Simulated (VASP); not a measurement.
# BiSb (Pm-3m) in VASP: single point with PBEsol

Aim: the single point of BiSb with PBEsol.

Program: VASP 6.6.1. These are calculated values, not measurements. Logs are shortened: lines on timing, memory, paths and dates and some standing lists are left out, and cuts for length are marked.

### Step 1. The cell of the first run

Symmetry: Pm-3m, No. 221, cubic system. Conventional cell: a = 3.829 Å, b = 3.829 Å, c = 3.829 Å, α = 90.00°, β = 90.00°, γ = 90.00°. Bi (site symmetry m-3m) has 8 Sb at 3.32 Å and 6 Bi at 3.83 Å within 4.4 Å. Within 4.4 Å of Sb (site symmetry m-3m) lie 8 Bi at 3.32 Å and 6 Sb at 3.83 Å.

### Step 2. Single point, PBEsol

The input, INCAR:

```
PREC = Accurate ; ENCUT = 500
EDIFF = 1E-6 ; ISMEAR = 0
SIGMA = 0.05 ; LREAL = False
LASPH = True ; NELM = 120
ALGO = Normal ; ISIF = 2
LWAVE = False ; LCHARG = False
GGA = PS ; NBANDS = 22
GGA_COMPAT = False
```

The input, KPOINTS:

```
Automatic mesh
0
Gamma
  4 4 4
```

The input, POSCAR:

```
BiSb
1.0
    3.8289299078      0.0000000000      0.0000000000
    0.0000000000      3.8289299078      0.0000000000
    0.0000000000      0.0000000000      3.8289299078
Bi Sb
1 1
Direct
    0.0000000000      0.0000000000      0.0000000000
    0.5000000000      0.5000000000      0.5000000000
```

Potentials or basis: VASP PAW PBE potentials, release 64 (Bi_d, Sb_d_GW).

Run with:

```
> cat potpaw_PBE.64/Bi_d/POTCAR potpaw_PBE.64/Sb_d_GW/POTCAR > POTCAR
> mpirun -np 1 vasp_std > vasp.out
```

OUTCAR:

```text
PREC = Accurate
   ENCUT = 500
   EDIFF = 1E-6
   ISMEAR = 0
   LREAL = False
   LASPH = True
   NELM = 120
   ISIF = 2
   GGA = PS

 ion  position               nearest neighbor table
   1  0.000  0.000  0.000-   2 3.32   2 3.32   2 3.32   2 3.32   2 3.32   2 3.32   2 3.32   2 3.32

   2  0.500  0.500  0.500-   1 3.32   1 3.32   1 3.32   1 3.32   1 3.32   1 3.32   1 3.32   1 3.32

  LATTYP: Found a simple cubic cell.
 ALAT       =     3.8289299078

  Lattice vectors:

 A1 = (   3.8289299078,   0.0000000000,   0.0000000000)
 A2 = (   0.0000000000,   3.8289299078,   0.0000000000)
 A3 = (   0.0000000000,   0.0000000000,   3.8289299078)

Analysis of symmetry for initial positions (statically):
=====================================================================
 Subroutine PRICEL returns:
 Original cell was already a primitive cell.

 Routine SETGRP: Setting up the symmetry group for a
 simple cubic supercell.

 Subroutine GETGRP returns: Found 48 space group operations
 (whereof 48 operations were pure point group operations)
 out of a pool of 48 trial point group operations.

The static configuration has the point symmetry O_h .

Analysis of symmetry for dynamics (positions and initial velocities):
=====================================================================
 Subroutine PRICEL returns:
 Original cell was already a primitive cell.

 Routine SETGRP: Setting up the symmetry group for a
 simple cubic supercell.

 Subroutine GETGRP returns: Found 48 space group operations
 (whereof 48 operations were pure point group operations)
 out of a pool of 48 trial point group operations.

The dynamic configuration has the point symmetry O_h .

 Subroutine INISYM returns: Found 48 space group operations
 (whereof 48 operations are pure point group operations),
 and found     1 'primitive' translations

----------------------------------------------------------------------------------------

                                     Primitive cell

  volume of cell :      56.1348

  direct lattice vectors                    reciprocal lattice vectors
     3.828929908  0.000000000  0.000000000     0.261169576  0.000000000  0.000000000
     0.000000000  3.828929908  0.000000000     0.000000000  0.261169576  0.000000000
     0.000000000  0.000000000  3.828929908     0.000000000  0.000000000  0.261169576

  length of vectors
     3.828929908  3.828929908  3.828929908     0.261169576  0.261169576  0.261169576

  position of ions in fractional coordinates (direct lattice)
     0.000000000  0.000000000  0.000000000
     0.500000000  0.500000000  0.500000000

  ion indices of the primitive-cell ions
   primitive index   ion index
                 1           1
                 2           2

----------------------------------------------------------------------------------------

 KPOINTS: Automatic mesh

Automatic generation of k-mesh.
 Grid dimensions read from file:
 generate k-points for:    4    4    4

 Generating k-lattice:

  Cartesian coordinates                     Fractional coordinates (reciprocal lattice)
     0.065292394  0.000000000  0.000000000     0.250000000  0.000000000  0.000000000
     0.000000000  0.065292394  0.000000000     0.000000000  0.250000000  0.000000000
     0.000000000  0.000000000  0.065292394     0.000000000  0.000000000  0.250000000

  Length of vectors
     0.065292394  0.065292394  0.065292394

  Shift w.r.t. Gamma in fractional coordinates (k-lattice)
     0.000000000  0.000000000  0.000000000

 Subroutine IBZKPT returns following result:
 ===========================================

 Found     10 irreducible k-points:

 Following reciprocal coordinates:
            Coordinates               Weight
  0.000000  0.000000  0.000000      1.000000
  0.250000  0.000000  0.000000      6.000000
  0.500000  0.000000  0.000000      3.000000
  0.250000  0.250000  0.000000     12.000000
  0.500000  0.250000  0.000000     12.000000
  0.500000  0.500000  0.000000      3.000000
  0.250000  0.250000  0.250000      8.000000
  0.500000  0.250000  0.250000     12.000000
  0.500000  0.500000  0.250000      6.000000
  0.500000  0.500000  0.500000      1.000000
   k-points           NKPTS =     10   k-points in BZ     NKDIM =     10   number of bands    NBANDS=     22
   number of dos      NEDOS =    301   number of ions     NIONS =      2
   total plane-waves  NPLWV =  21952
   dimension x,y,z NGX =    28 NGY =   28 NGZ =   28
   dimension x,y,z NGXF=    56 NGYF=   56 NGZF=   56
   ions per type =               1   1
   NGX,Y,Z   is equivalent  to a cutoff of  12.16, 12.16, 12.16 a.u.
   NGXF,Y,Z  is equivalent  to a cutoff of  24.31, 24.31, 24.31 a.u.
 SYSTEM =  unknown system
   PREC   = accura    normal or accurate (medium, high low for compatibility)
   ISTART =      0    job   : 0-new  1-cont  2-samecut
   ICHARG =      2    charge: 1-file 2-atom 10-const
   ISPIN  =      1    spin polarized calculation?
   LNONCOLLINEAR =      F non collinear calculations
   LSORBIT =      F    spin-orbit coupling
   LASPH  =      T    aspherical Exc in radial PAW
   ENCUT  =  500.0 eV  36.75 Ry    6.06 a.u.   6.98  6.98  6.98*2*pi/ulx,y,z
   NELM   =    120;   NELMIN=  2; NELMDL= -5     # of ELM steps
   EDIFF  = 0.1E-05   stopping-criterion for ELM
   LREAL  =      F    real-space projection
   EDIFFG = 0.1E-04   stopping-criterion for IOM
   NSW    =      0    number of steps for IOM
   IBRION =     -1    ionic relax: 0-MD 1-quasi-New 2-CG
   NFREE  =      0    steps in history (QN), initial steepest desc. (CG)
   ISIF   =      2    stress and relaxation
   ISYM   =      2    0-nonsym 1-usesym 2-fastsym
   POTIM  = 0.5000    time-step for ionic-motion
   TEBEG  =    0.0;   TEEND  =   0.0 temperature during run
   PSTRESS=    0.0 pullay stress
   NELECT =      30.0000    total number of electrons
   NUPDOWN=      -1.0000    fix difference up-down
   EMIN   =  10.00;   EMAX   =-10.00  energy-range for DOS
   EFERMI =   0.00;   METHOD = LEGACY
   ISMEAR =     0;   SIGMA  =   0.05  broadening in eV -4-tet -1-fermi 0-gaus
   EFERMI_NEDOS =   21; number of points for ismear=-14 and -15
   IALGO  =     38    algorithm
   IMIX   =      4    mixing-type and parameters
     AMIX     =   0.40;   BMIX     =  1.00
     AMIX_MAG =   1.60;   BMIX_MAG =  1.00
  volume/ion in A,a.u.               =      28.07       189.41
  Fermi-wavevector in a.u.,A,eV,Ry     =   1.328529  2.510557 24.014151  1.764990
  Thomas-Fermi vector in A             =   2.457760
   LORBIT       =      0    0 simple, 1 ext, 2 COOP (PROOUT), +10 PAW based schemes
   GGA     = PS    functional components
   LHFCALC =     F    Hartree Fock is set to
   AEXX    =    0.0000 exact exchange contribution
   IVDW    =     0    specifies the selected vdW correction
   LEPSILON=     F    determine dielectric tensor
   LRPA    =     F    only Hartree local field effects (RPA)
 non-spin polarized calculation
 Gauss-broadening in eV      SIGMA  =   0.05
  energy-cutoff  :      500.00
  volume of cell :       56.13
 maximum number of plane-waves:      1452
 NGX is ok and might be reduce to    28
   NGX = 13   NGY = 13   NGZ = 13

 number of electron      30.0000010 magnetization

 Free energy of the ion-electron system (eV)
  ---------------------------------------------------
  ext. energy  EPLUGINS =         0.00000000
  ---------------------------------------------------
  free energy    TOTEN  =        -8.73775420 eV

  energy without entropy =       -8.73775420  energy(sigma->0) =       -8.73775420

 E-fermi :   7.0619     XC(G=0): -10.7559

 val. band max:        6.8282876524   @ k =   0.2500   0.2500   0.0000
 cond. band min:       7.2899331746   @ k =   0.5000   0.0000   0.0000
 fundamental gap:      0.4616455222
 Fermi energy:         7.0619209324

 k-point     1 :       0.0000    0.0000    0.0000
  band No.  band energies     occupation
      1     -21.6045      2.00000
      2     -21.6045      2.00000
      3     -21.5909      2.00000
      4     -21.5909      2.00000
      5     -21.5909      2.00000
      6     -15.6055      2.00000
[... 14 lines left out ...]
     21      18.4588      0.00000
     22      18.4758      0.00000

 k-point     2 :       0.2500    0.0000    0.0000
  band No.  band energies     occupation
      1     -21.6041      2.00000
      2     -21.5956      2.00000
      3     -21.5931      2.00000
      4     -21.5931      2.00000
      5     -21.5904      2.00000
      6     -15.6048      2.00000
[... 14 lines left out ...]
     21      15.4869      0.00000
     22      17.8222      0.00000

 k-point     3 :       0.5000    0.0000    0.0000
  band No.  band energies     occupation
      1     -21.6037      2.00000
      2     -21.5953      2.00000
      3     -21.5953      2.00000
      4     -21.5899      2.00000
      5     -21.5866      2.00000
      6     -15.6039      2.00000
[... 14 lines left out ...]
     21      19.5344      0.00000
     22      19.5883      0.00000

 k-point     4 :       0.2500    0.2500    0.0000
  band No.  band energies     occupation
      1     -21.5996      2.00000
      2     -21.5959      2.00000
      3     -21.5934      2.00000
      4     -21.5926      2.00000
      5     -21.5908      2.00000
      6     -15.5899      2.00000
[... 14 lines left out ...]
     21      15.0816      0.00000
     22      15.7832      0.00000

 k-point     5 :       0.5000    0.2500    0.0000
  band No.  band energies     occupation
      1     -21.5987      2.00000
      2     -21.5981      2.00000
      3     -21.5956      2.00000
      4     -21.5928      2.00000
      5     -21.5830      2.00000
      6     -15.5852      2.00000
[... 14 lines left out ...]
     21      16.3408      0.00000
     22      16.5540      0.00000

 k-point     6 :       0.5000    0.5000    0.0000
  band No.  band energies     occupation
      1     -21.6020      2.00000
      2     -21.5958      2.00000
      3     -21.5958      2.00000
      4     -21.5949      2.00000
      5     -21.5771      2.00000
      6     -15.5898      2.00000
[... 14 lines left out ...]
     21      14.8343      0.00000
     22      14.8343      0.00000

 k-point     7 :       0.2500    0.2500    0.2500
  band No.  band energies     occupation
      1     -21.5958      2.00000
      2     -21.5957      2.00000
      3     -21.5957      2.00000
      4     -21.5906      2.00000
      5     -21.5906      2.00000
      6     -15.5647      2.00000
[... 14 lines left out ...]
     21      15.7276      0.00000
     22      18.0110      0.00000

 k-point     8 :       0.5000    0.2500    0.2500
  band No.  band energies     occupation
      1     -21.5989      2.00000
      2     -21.5980      2.00000
      3     -21.5955      2.00000
      4     -21.5904      2.00000
      5     -21.5816      2.00000
      6     -15.5742      2.00000
[... 14 lines left out ...]
     21      16.8099      0.00000
     22      17.5968      0.00000

 k-point     9 :       0.5000    0.5000    0.2500
  band No.  band energies     occupation
      1     -21.6012      2.00000
      2     -21.5981      2.00000
      3     -21.5981      2.00000
      4     -21.5859      2.00000
      5     -21.5770      2.00000
      6     -15.5869      2.00000
[... 14 lines left out ...]
     21      18.7373      0.00000
     22      18.7373      0.00000

 k-point    10 :       0.5000    0.5000    0.5000
  band No.  band energies     occupation
      1     -21.6005      2.00000
      2     -21.6005      2.00000
      3     -21.6005      2.00000
      4     -21.5768      2.00000
      5     -21.5768      2.00000
      6     -15.5840      2.00000
[... 14 lines left out ...]
     21      22.9966      0.00000
     22      23.4272      0.00000

------------------------ aborting loop because EDIFF is reached ----------------------------------------

  FORCE on cell =-STRESS in cart. coord.  units (eV):
  Direction    XX          YY          ZZ          XY          YZ          ZX
  --------------------------------------------------------------------------------------
  -------------------------------------------------------------------------------------
  Total       -0.0164559     -0.0164559     -0.0164559      0.0000000      0.0000000     -0.0000000
  in kB       -0.4696782     -0.4696782     -0.4696782      0.0000000      0.0000000     -0.0000000
  external PRESSURE =      -0.4696782 kB  Pullay stress =       0.0000000 kB

 VOLUME and BASIS-vectors are now :
 -----------------------------------------------------------------------------
  energy-cutoff  :      500.00
  volume of cell :       56.13
      direct lattice vectors                 reciprocal lattice vectors
     3.828929908  0.000000000  0.000000000     0.261169576  0.000000000  0.000000000
     0.000000000  3.828929908  0.000000000     0.000000000  0.261169576  0.000000000
     0.000000000  0.000000000  3.828929908     0.000000000  0.000000000  0.261169576

 POSITION                                       TOTAL-FORCE (eV/Angst)
 -----------------------------------------------------------------------------------
      0.00000      0.00000      0.00000         0.000000      0.000000      0.000000
      1.91446      1.91446      1.91446         0.000000      0.000000      0.000000
 -----------------------------------------------------------------------------------
    total drift:                                0.000000      0.000000      0.000000

  FREE ENERGIE OF THE ION-ELECTRON SYSTEM (eV)
  ---------------------------------------------------
  free  energy   TOTEN  =        -8.7377542036 eV

  energy  without entropy=       -8.7377542036  energy(sigma->0) =       -8.73775420
```

Run time: 30 s. Hardware: 1 thread of AMD EPYC 7R43 (Zen 3), shared host; peak memory 0.13 GiB.

What came out:

| Property | Result |
| --- | --- |
| Free energy | -8.7378 eV |
| Pressure | 0.0 GPa |
| Band gap on the k mesh | zero (bands 15 and 16 overlap by 4.03 eV) |

Caveat: the k points lie up to 0.41 Å⁻¹ apart, too coarse for converged energies and pressures of a metal; the PAW data sets were made with another functional, which shifts forces and pressure a little; spin-orbit coupling is left out, which moves the levels of the heavy elements.

The gap in the log of VASP goes by the Fermi energy; the results here count the filled bands.